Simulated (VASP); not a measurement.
Calculation: r2SCAN meta-GGA, VASP's PBE PAW potentials (set 64) (plane waves; VASP).

The input files of a VASP run:

File POSCAR:
```
BaZrO3
1
    4.1900000000     0.0000000000     0.0000000000
    0.0000000000     4.1900000000     0.0000000000
    0.0000000000     0.0000000000     4.1900000000
Ba Zr O
1 1 3
Direct
  0.0000000000   0.0000000000   0.0000000000
  0.5000000000   0.5000000000   0.5000000000
  0.5000000000   0.0000000000   0.5000000000
  0.0000000000   0.5000000000   0.5000000000
  0.5000000000   0.5000000000   0.0000000000
```

**INCAR**
```
SYSTEM  =  BaZrO3
PREC  =  Accurate; ENCUT  =  520; LREAL  =  .False.
LASPH  =  .True.
EDIFF  =  1E-6; NELM  =  100; ALGO  =  Normal
LMAXMIX  =  4; LMIXTAU  =  .True.
ISMEAR  =  0; SIGMA  =  0.05
METAGGA  =  R2SCAN
IBRION  =  2; NSW  =  60; ISIF  =  3
EDIFFG  =  -0.02
LWAVE  =  .False.; LCHARG  =  .False.
```

File KPOINTS:
```
Automatic mesh
0
Gamma
5 5 5
0 0 0
```

POTCAR, in this order: Ba_sv Zr_sv O (PBE.64 set). Program: vasp_std.

What will the output report for the number of irreducible k-points (NKPTS), number of bands (NBANDS), largest plane-wave count, number of space-group operations, FFT grid (NGX, NGY, NGZ)?

* **number of irreducible k-points (NKPTS)**: 10
* **number of bands (NBANDS)**: 24
* **largest plane-wave count**: 1993
* **number of space-group operations**: 48
* **FFT grid (NGX, NGY, NGZ)**: 32 × 32 × 32

The compound is BaZrO3 in the cubic perovskite structure. This run relaxes it. Symmetry was kept, so distortions that lower it aren't found. The start is a generated cubic cell, not yet relaxed.
